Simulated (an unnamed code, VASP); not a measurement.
# VCo34: VASP beside the unnamed code, part 2 of 2

Wanted: the spread between two codes on one cell, functional and k mesh.  The structure shown is the end of the VASP relaxation below.

VASP 6.6.1 and the unnamed code.

So far: Set-up; VASP: relaxation, PBEsol.

## 3. The unnamed code: single point, PBEsol

Level of this step: the unnamed code beside VASP: Kohn-Sham DFT, plane waves, PBEsol (unnamed code).

The unnamed code runs on its default PAW (the set named soft_2) files.

The same cell, functional, mesh and smearing now go to the unnamed code, which takes its cutoff from its data sets.

The input, input.yaml:

```yaml
crystal:
  lattice:
    - [7.35945503, 0.0, 0.0]
    - [-3.67972752, 6.37347502, 0.0]
    - [0.0, 0.0, 7.91217175]
  atoms:
    - { symbol: V, position: [0.98837357, 0.99418679, 0.9852312], spin: 2.0 }
    - { symbol: Co, position: [0.99752992, 0.99876496, 0.50397856], spin: 2.0 }
    - { symbol: Co, position: [0.99926505, 0.3342826, 0.00010702], spin: 2.0 }
    - { symbol: Co, position: [0.99993996, 0.33301977, 0.50007995], spin: 2.0 }
    - { symbol: Co, position: [0.99926505, 0.66498245, 0.00010702], spin: 2.0 }
    - { symbol: Co, position: [0.99993996, 0.66692019, 0.50007995], spin: 2.0 }
    - { symbol: Co, position: [0.33290527, 0.9998376, 0.00075746], spin: 2.0 }
    - { symbol: Co, position: [0.33498763, 0.00128334, 0.49880487], spin: 2.0 }
    - { symbol: Co, position: [0.33290527, 0.33306767, 0.00075746], spin: 2.0 }
    - { symbol: Co, position: [0.33498763, 0.33370429, 0.49880487], spin: 2.0 }
    - { symbol: Co, position: [0.33290081, 0.66645041, 0.99996334], spin: 2.0 }
    - { symbol: Co, position: [0.33345634, 0.66672818, 0.5008353], spin: 2.0 }
    - { symbol: Co, position: [0.6640356, 0.99784978, 0.99948609], spin: 2.0 }
    - { symbol: Co, position: [0.66796856, 0.99802981, 0.50327744], spin: 2.0 }
    - { symbol: Co, position: [0.66640713, 0.33320356, 0.00014958], spin: 2.0 }
    - { symbol: Co, position: [0.66788949, 0.33394474, 0.50087552], spin: 2.0 }
    - { symbol: Co, position: [0.6640356, 0.66618581, 0.99948609], spin: 2.0 }
    - { symbol: Co, position: [0.66796856, 0.66993876, 0.50327744], spin: 2.0 }
    - { symbol: Co, position: [0.11062988, 0.22053829, 0.25046678], spin: 2.0 }
    - { symbol: Co, position: [0.11554747, 0.22643179, 0.74802327], spin: 2.0 }
    - { symbol: Co, position: [0.11067648, 0.55533824, 0.25009417], spin: 2.0 }
    - { symbol: Co, position: [0.11072199, 0.555361, 0.75015255], spin: 2.0 }
    - { symbol: Co, position: [0.11062988, 0.89009159, 0.25046678], spin: 2.0 }
    - { symbol: Co, position: [0.11554747, 0.88911568, 0.74802327], spin: 2.0 }
    - { symbol: Co, position: [0.44436264, 0.22218132, 0.24959723], spin: 2.0 }
    - { symbol: Co, position: [0.44474697, 0.22237348, 0.7510525], spin: 2.0 }
    - { symbol: Co, position: [0.44539914, 0.55588749, 0.25058118], spin: 2.0 }
    - { symbol: Co, position: [0.4476555, 0.55759816, 0.75027637], spin: 2.0 }
    - { symbol: Co, position: [0.44539914, 0.88951166, 0.25058118], spin: 2.0 }
    - { symbol: Co, position: [0.4476555, 0.89005735, 0.75027637], spin: 2.0 }
    - { symbol: Co, position: [0.77721504, 0.21999772, 0.2501013], spin: 2.0 }
    - { symbol: Co, position: [0.77864985, 0.21857117, 0.75158958], spin: 2.0 }
    - { symbol: Co, position: [0.77721504, 0.55721732, 0.2501013], spin: 2.0 }
    - { symbol: Co, position: [0.77864985, 0.56007868, 0.75158958], spin: 2.0 }
    - { symbol: Co, position: [0.77675894, 0.88837947, 0.25096746], spin: 2.0 }
hamiltonian:
  xc: pbesol
  pseudopotentials: { kind: paw }
magnetization:
  spin_polarized: true
kpoints:
  mp_grid: { grid: [5, 5, 4] }
scf:
  occupations: { method: methfessel_paxton, width: 0.2 }
  n_extra_bands: 49
output:
  forces: true
  eigenvalues: true
```

Launch:

```sh
$ dft run input.yaml --threads 8 --pin off --max-ram 18432MiB --backend cpu --events-out ev --progress --plain --runs-dir out
```

Numbers of over 12 decimals in the logs are rounded to 6 here.

The program printed:

```text
Warning: the band count 345 (scf.n_extra_bands) hosts the net moment |M| = 70.0000 μB (N_el = 591) but caps the reachable moment at 2·n_bands − N_el = 99.0000 μB, below the 397 bands that the automatic rule leaves for it — a moment growing past the seed, or the majority channel's smearing tail, pins there with fewer empty majority states than that count leaves; raise or omit scf.n_extra_bands unless the cap is intended
scf.n_extra_bands = 49 over 296 filled bands (N_el = 591.0): the run solves 345 bands
Engine: dft, aarch64-unknown-linux-gnu
Pseudopotentials: kind: paw
Pseudopotential: V, paw, valence charge 13, recommended cutoff 420 eV (normal), V.paw
Pseudopotential: Co, paw, valence charge 17, recommended cutoff 420 eV (normal), Co.paw
Functional definition: PBEsol
  exchange = pbesol_x
  correlation = pbesol_c
Crystal: 35 atoms, lattice volume = 371.123 Å³
Basis set: ecut = 420 eV, 7203 PW (Γ), exchange–correlation on 100×100×108 points (8 copies of the dense FFT grid, shifted against one another)
Bands: 345, of which v1, the nominal top of the filled ones, is band 296 counted from 1 (295 counted from 0)
Symmetry: 2 space group operations
Space group: Cm (ITA 8), of the structure as read, at distance tolerance 7.2e-5 Å
Magnetic group: BNS 8.32 (UNI 39), of the structure as read, at distance tolerance 7.2e-5 Å
k-points: 33 of 100 (time reversal used)
Non-local potential: V, projectors of the file, l = 0: 3, l = 1: 2, l = 2: 3, l = 3: 1
Non-local potential: Co, projectors of the file, l = 0: 3, l = 1: 2, l = 2: 3, l = 3: 1
PAW form: soft (Blöchl's): semilocal exchange-correlation on the pseudo side does not see the compensation charge
PAW frozen core: V, regenerated for the run's functional, and the local potential with it (the file was generated under x = pbe(κ = 0.804, μ = 0.219515), c = pbe(β = 0.066725))
PAW frozen core: Co, regenerated for the run's functional, and the local potential with it (the file was generated under x = pbe(κ = 0.804, μ = 0.219515), c = pbe(β = 0.066725))
PAW one-centre angular grid: V, 590 points (default); XC on 64 Gauss nodes
PAW one-centre angular grid: Co, 590 points (default); XC on 64 Gauss nodes
Initial density: superposition of atomic densities (chi_scale 0.1, normalization cell)
Starting moments: Σ|m| = 70 μB on 35 of 35 sites
Initial wavefunctions: pseudopotential atomic-orbital guess
Functional: x = pbesol(κ = 0.804, μ = 0.123457), c = pbesol(β = 0.046)
SCF iter   1: F=—  HF=-176030.869539 eV  |F-HF|=—  |Δ(HF+E_count)|=         —  Δρ=9.62e-2 (↑9.62e-2 ↓5.65e-2)  dr2=3.47e1  dr2_m=7.52e0  M=51.809 μB ∫|m|=54.441 μB  β_m=0.30  ethr=3.10e-3  ⟨swp⟩=4.0  Hψ=66063  notcnv=0
Mixer restart at iter 1: flushing history
preconditioner: auto → Kerker (q_TF=auto, 2.948 Å⁻¹)  [metal: Δε(μ)=0.002 eV  Ē_g=4.457 eV  σ=0.200 eV  W_gap=0.00  n_scr=156 (ndim 8)  ℏωp=34.0 eV  f_vac=0.001  D(μ)=39.75/eV (n_scr^D=550)]
spin=Collinear: Kerker preconditioning applied to the charge; magnetization (m = ρ↑ − ρ↓) channel mixes plain (no charge-response kernel on spin).
SCF iter   2: F=—  HF=-176020.743491 eV  |F-HF|=—  |Δ(HF+E_count)|=    1.01e1  Δρ=4.00e-2 (↑4.00e-2 ↓3.14e-2)  dr2=5.03e0  dr2_m=3.17e0  M=53.617 μB ∫|m|=57.033 μB  β_m=0.39  ethr=3.10e-3  ⟨swp⟩=2.0  Hψ=38155  notcnv=0  defer=639
SCF iter   3: F=—  HF=-176034.218258 eV  |F-HF|=—  |Δ(HF+E_count)|=    1.35e1  Δρ=2.05e-2 (↑2.05e-2 ↓1.94e-2)  dr2=1.42e0  dr2_m=1.19e0  M=52.528 μB ∫|m|=57.232 μB  β_m=0.63  ethr=8.50e-4  ⟨swp⟩=2.0  Hψ=39252  notcnv=0  defer=639
SCF iter   4: F=—  HF=-176045.216889 eV  |F-HF|=—  |Δ(HF+E_count)|=    1.10e1  Δρ=1.09e-2 (↑1.01e-2 ↓1.09e-2)  dr2=1.44e0  dr2_m=8.62e-2  M=50.838 μB ∫|m|=57.003 μB  β_m=0.82  ethr=2.40e-4  ⟨swp⟩=2.0  Hψ=41544  notcnv=0  defer=683
SCF iter   5: F=—  HF=-176045.758782 eV  |F-HF|=—  |Δ(HF+E_count)|=   5.42e-1  Δρ=9.28e-3 (↑6.28e-3 ↓9.28e-3)  dr2=5.58e-1  dr2_m=1.70e-2  M=50.255 μB ∫|m|=56.883 μB  β_m=0.67  ethr=2.40e-4  ⟨swp⟩=2.0  Hψ=35344  notcnv=0  defer=688
SCF iter   6: F=—  HF=-176045.731592 eV  |F-HF|=—  |Δ(HF+E_count)|=   2.72e-2  Δρ=3.05e-3 (↑3.05e-3 ↓2.81e-3)  dr2=1.02e-1  dr2_m=6.66e-3  M=50.221 μB ∫|m|=56.857 μB  β_m=0.77  ethr=9.43e-5  ⟨swp⟩=2.0  Hψ=40259  notcnv=0  defer=736
SCF iter   7: F=—  HF=-176045.727220 eV  |F-HF|=—  |Δ(HF+E_count)|=   4.37e-3  Δρ=2.37e-3 (↑1.10e-3 ↓2.37e-3)  dr2=3.97e-2  dr2_m=2.83e-3  M=50.262 μB ∫|m|=56.919 μB  β_m=0.80  ethr=1.72e-5  ⟨swp⟩=2.0  Hψ=41486  notcnv=0  defer=729
SCF iter   8: F=—  HF=-176045.721761 eV  |F-HF|=—  |Δ(HF+E_count)|=   5.46e-3  Δρ=8.84e-4 (↑8.42e-4 ↓8.84e-4)  dr2=9.00e-3  dr2_m=3.65e-4  M=50.296 μB ∫|m|=56.993 μB  β_m=0.90  ethr=6.72e-6  ⟨swp⟩=2.0  Hψ=38851  notcnv=0  defer=733
SCF iter   9: F=—  HF=-176045.720598 eV  |F-HF|=—  |Δ(HF+E_count)|=   1.16e-3  Δρ=6.84e-4 (↑4.20e-4 ↓6.84e-4)  dr2=2.95e-3  dr2_m=2.10e-4  M=50.273 μB ∫|m|=56.978 μB  β_m=0.88  ethr=1.52e-6  ⟨swp⟩=2.0  Hψ=36705  notcnv=0  defer=735
[...]
iteration 13: the input's own smearing fills from here on; a Gaussian of 0.2 eV has filled iterations ahead of it
[...]
SCF iter  23: F=—  HF=-176045.403082 eV  |F-HF|=—  |Δ(HF+E_count)|=   1.59e-7  S|Δr|=    0.00e0  Δρ=3.18e-5 (↑1.17e-5 ↓3.18e-5)  dr2=6.15e-6  dr2_m=5.01e-7  M=50.560 μB ∫|m|=57.312 μB  β_m=0.39  ethr=9.52e-10  ⟨swp⟩=1.8  Hψ=24050  notcnv=0  defer=731
SCF iter  24: F=—  HF=-176045.403082 eV  |F-HF|=—  |Δ(HF+E_count)|=   1.01e-7  S|Δr|=    0.00e0  Δρ=2.56e-5 (↑9.85e-6 ↓2.56e-5)  dr2=3.87e-6  dr2_m=3.76e-7  M=50.560 μB ∫|m|=57.311 μB  β_m=0.31  ethr=9.52e-10  ⟨swp⟩=1.7  Hψ=22957  notcnv=0  defer=731
SCF iter  25: F=—  HF=-176045.403082 eV  |F-HF|=—  |Δ(HF+E_count)|=   8.38e-8  S|Δr|=    0.00e0  Δρ=1.08e-5 (↑5.68e-6 ↓1.08e-5)  dr2=5.87e-7  dr2_m=9.61e-8  M=50.560 μB ∫|m|=57.312 μB  β_m=0.30  ethr=6.55e-10  ⟨swp⟩=1.0  Hψ=22014  notcnv=0  defer=731
SCF iter  26: F=—  HF=-176045.403082 eV  |F-HF|=—  |Δ(HF+E_count)|=   1.26e-8  S|Δr|=    0.00e0  Δρ=3.96e-6 (↑3.42e-6 ↓3.96e-6)  dr2=1.04e-7  dr2_m=2.84e-8  M=50.560 μB ∫|m|=57.312 μB  β_m=0.39  ethr=9.93e-11  ⟨swp⟩=1.5  Hψ=23166  notcnv=0  defer=731
SCF iter  27: F=—  HF=-176045.403082 eV  |F-HF|=—  |Δ(HF+E_count)|=   9.26e-9  S|Δr|=    0.00e0  Δρ=7.33e-6 (↑2.97e-6 ↓7.33e-6)  dr2=3.36e-7  dr2_m=3.55e-8  M=50.560 μB ∫|m|=57.312 μB  β_m=0.32  ethr=1.69e-11  ⟨swp⟩=8.1  Hψ=68617  notcnv=0  recentre
SCF iter  28: F=—  HF=-176045.403082 eV  |F-HF|=—  |Δ(HF+E_count)|=   5.30e-9  S|Δr|=    0.00e0  Δρ=4.63e-6 (↑2.00e-6 ↓4.63e-6)  dr2=1.14e-7  dr2_m=1.56e-8  M=50.560 μB ∫|m|=57.312 μB  β_m=0.43  ethr=1.77e-11  ⟨swp⟩=2.0  Hψ=26398  notcnv=0
SCF iter  29: F=-176045.403081 eV  HF=-176045.403082 eV  |F-HF|=7.12e-8  |Δ(HF+E_count)|=   2.39e-9  S|Δr|=    0.00e0  Δρ=3.80e-6 (↑1.28e-6 ↓3.80e-6)  dr2=8.13e-8  dr2_m=8.69e-9  M=50.560 μB ∫|m|=57.312 μB  ethr=1.69e-11  ⟨swp⟩=2.0  Hψ=42629  notcnv=0
SCF 1 converged in 29 iterations: F = -176045.403081 eV  dr2 = 8.13e-8
  greatest PAW one-centre occupation: 1.001 electrons in one spin orbital (limit 2), on the Co atom at site 27 (counted from 0), in its partial waves of l = 1
this state was not tested for a lower state beside it, because cold or Methfessel-Paxton smearing, or corrected tetrahedra, fill the levels in a way that the test cannot read (fill_not_monotonic; see scf.lower_state_search)
SCF converged after 29 iterations
Magnetization: 50.5603 μB (320.7801 up, 270.2199 down)
Absolute magnetization: 57.3306 μB (∫|ρ↑−ρ↓|, with the PAW one-centre terms)
Spin contamination: 1.2676 ħ² per cell (⟨S²⟩ above its minimum at these occupations)
Per-site moments (μB) at R_I (Å): [(-0.989540, 0.986567), (1.675095, 0.996416), (1.469615, 0.997282), (1.612714, 0.998143), (1.469615, 0.997282), (1.612714, 0.998143), (1.505359, 1.000651), (1.626511, 0.997246), (1.505359, 1.000651), (1.626511, 0.997246), (1.569962, 1.002972), (1.643292, 1.002515), (1.461337, 0.991316), (1.692613, 0.992678), (1.591632, 1.000284), (1.655692, 1.005420), (1.461337, 0.991316), (1.692613, [...]
Free energy (F): -176045.403081 eV
Harris-Foulkes:  -176045.403082 eV  (|F-HF|=7.12e-8)
Internal energy: -176045.433275 eV  (E = F + TS)
E sigma→0 (E₀):  -176045.410630 eV
Entropy (-TS):   0.030194 eV (0.863 meV/atom)
Fermi energy:    19.101380 eV
--- Per-component energies (eV) ---
  E_band       = -8144.801069
  E_kinetic    = 15816.347409
  E_local      = -98045.847365  (includes V_loc(G=0)·N_el)
  E_nonlocal   = 15443.948086
  E_hartree    = 41272.097480
  E_xc         = -5509.064031
  E_vxc        = -7139.765335  (∫ρ·V_xc dr)
  E_paw        = -51497.179733  (= ΣΔE_a)
  E_vpaw       = -16763.666035  (= ΣTr[D̂ρ^β])
  E_aug_tail   = 0.002285  (compensation charges beyond the density's cutoff)
  E_ewald      = -93532.293340
  E_core_change = 6.555933  (= ΣΔE_core)
  E_smearing   = 0.030194  (= −TS)
  E_closure    = -0.000000  (closes the sum)
  Σ components = -176045.403081   (vs F -176045.403081, Δ=0.00e0)
--- Forces (eV/Å), atoms counted from 1 ---
  atom   1  V     -0.00835688    -0.00482485     0.00702905
  atom   2  Co    -0.00788314    -0.00455134     0.00491091
  atom   3  Co    -0.00383679     0.00831619    -0.00386979
  atom   4  Co     0.00391278     0.00499802    -0.00033074
  atom   5  Co     0.00528364    -0.00748086    -0.00386979
  atom   6  Co     0.00628480     0.00088955    -0.00033074
  atom   7  Co     0.00731853    -0.00195868    -0.00545769
  atom   8  Co     0.00723683     0.00027532    -0.00262229
  atom   9  Co     0.00196300     0.00731737    -0.00545769
  atom  10  Co     0.00385685     0.00612962    -0.00262229
  atom  11  Co    -0.00226070    -0.00130522    -0.00602118
  atom  12  Co     0.00883371     0.00510014     0.01434592
  atom  13  Co    -0.02742576    -0.00006773     0.00520856
  atom  14  Co    -0.00241030     0.00283612    -0.00450358
  atom  15  Co    -0.00458649    -0.00264801    -0.00560309
  atom  16  Co     0.00749466     0.00432704     0.01199486
  atom  17  Co    -0.01377154    -0.02371754     0.00520856
  atom  18  Co     0.00125100    -0.00350544    -0.00450358
  atom  19  Co    -0.00531669     0.00059544     0.00324839
  atom  20  Co     0.00543417     0.00554989    -0.01738040
  atom  21  Co    -0.00039625    -0.00022878     0.00217711
  atom  22  Co     0.00416795     0.00240636     0.00023426
  atom  23  Co    -0.00214268    -0.00490211     0.00324839
  atom  24  Co     0.00752344     0.00193118    -0.01738040
[...]
atom  28  Co     0.01445289     0.01572169    -0.00099789
  atom  29  Co    -0.00737083    -0.00732194     0.00407794
  atom  30  Co     0.02084183     0.00465573    -0.00099789
  atom  31  Co    -0.00311421     0.00184702     0.00415072
  atom  32  Co     0.01141341    -0.01587060     0.00174507
  atom  33  Co     0.00004246    -0.00362049     0.00415072
  atom  34  Co    -0.00803764     0.01781960     0.00174507
  atom  35  Co    -0.00800817    -0.00462352    -0.00115929
  max |Σ_I F_I| component: 1.34e-5 eV/Å
--- Band table (eV; the first three rows and the last of 66) ---
  k-point 0 ↑: bands = [... 292 lower, 18.2351, 18.2553, 18.2619, 18.2651, 18.2743, 18.2814, 18.2940, 18.2986, ... 45 higher]
  k-point 1 ↑: bands = [... 292 lower, 18.2067, 18.2068, 18.2218, 18.2276, 18.2397, 18.2649, 18.3022, 18.3030, ... 45 higher]
  k-point 2 ↑: bands = [... 292 lower, 18.1158, 18.1203, 18.1344, 18.1384, 18.1470, 18.1504, 18.1514, 18.1532, ... 45 higher]
  k-point 32 ↓: bands = [... 292 lower, 19.8869, 19.9093, 19.9176, 19.9505, 19.9834, 20.0416, 20.0806, 20.1332, ... 45 higher]
```

Run time: 23 min. Hardware: 8 threads of Arm Neoverse N1, shared host; peak memory 9.6 GiB.

## 4. Side by side

Known differences besides the PAW data sets themselves: the data sets hold 591 valence electrons in the unnamed code (default PAW (the set named soft_2) files) and 311 in VASP; the cutoff is 420 eV in the unnamed code and 300 eV in VASP (PREC = Normal, projectors in real space); the unnamed code makes its cores anew for this functional, VASP keeps those of its PBE data sets; site moments are counted in spheres of each program's own size. Total energies have different zeros and are not compared.

Both answers:

```tsv
quantity	unnamed code	VASP	difference
total moment (μB)	50.56	50.38	+0.18
moment on Co14 (μB)	1.69	1.63	+0.06
moment on Co18 (μB)	1.69	1.63	+0.06
moment on Co2 (μB)	1.68	1.62	+0.06
moment on Co32 (μB)	1.67	1.62	+0.05
moment on Co34 (μB)	1.67	1.62	+0.05
moment on Co30 (μB)	1.66	1.60	+0.06
moment on Co28 (μB)	1.66	1.60	+0.06
moment on Co16 (μB)	1.66	1.60	+0.06
```

At this near-relaxed geometry the largest component of a force difference is 21 meV/Å.

## 5. Outcome

```yaml
difference_in_total_moment_single_point_pbesol: 0.18 μB
r_m_s_force_difference_single_point_pbesol: 7.1 meV/Å
```

The r.m.s. force difference is 7.1 meV/Å (single point, PBEsol), within the 12 meV/Å picked in this series as the mark of a large difference. How closely two codes agree says nothing of how well the functional describes the real material.

[Lines on the potential files, build, host, timing and source positions are cut from VASP's logs without a mark.]

[Logs are printed without paths, hosts, clocks, repeated set-up lines and the standing remarks that a program may print on its own settings, such as how far it seeks lower states.]

[Hosts, paths, dates, database ids (printed as entryN), source tags and the programs' standing remarks are cut or masked in the printed files.]
